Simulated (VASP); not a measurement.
Here is a VASP 6.6.1 calculation.

INCAR

```
SYSTEM = LaN
ALGO = Normal
EDIFF = 1E-7
EDIFFG = -0.005
ENCUT = 600
GGA = PE
GGA_COMPAT = .False.
IBRION = 2
ISIF = 3
ISMEAR = -1
LASPH = .True.
LCHARG = .False.
LMAXMIX = 6
LREAL = .False.
LWAVE = .False.
NELM = 200
NELMIN = 4
NSW = 80
PREC = Accurate
SIGMA = 0.02
```

The input KPOINTS:

```
k-points
0
Gamma
  8 8 8
  0 0 0
```

POSCAR

```
LaN
1.0
    3.3995561644      0.0000000000      0.0000000000
    0.0000000000      3.3995561644      0.0000000000
    0.0000000000      0.0000000000      3.3995561644
La N
1 1
Direct
    0.0000000000      0.0000000000      0.0000000000
    0.5000000000      0.5000000000      0.5000000000
```

Potentials or basis: VASP PAW PBE potentials, release 64 (La, N).

Command:

```console
$ cat potpaw_PBE.64/La/POTCAR potpaw_PBE.64/N/POTCAR > POTCAR
$ mpirun -np 1 vasp_std > vasp.out
```

Question: Predict the space group after relaxing (to 0.1 Å).

Answer: Pm-3m (No. 221).

Question: Predict the relaxed volume.

Answer: 15.91 Å³/atom.

The path:
```csv
step,energy change (eV),largest force (eV/Å),pressure (GPa),volume (Å³)
1,0.0000,0.0000,-16.67,39.29
2,-0.3329,0.0000,15.60,28.78
3,-0.4688,0.0000,-0.17,31.86
4,-0.4687,0.0000,0.38,31.73
5,-0.4688,0.0000,-0.26,31.89
6,-0.4688,0.0000,-0.01,31.82
```

Caveat: the volume moved by over 15 % at a fixed basis, so the end points are rough.

The PBE cell relaxation behind this (2 atoms in its input) took 71 s of wall time on one MPI rank of Intel Xeon 6975P-C (Granite Rapids). The host was shared with other jobs.
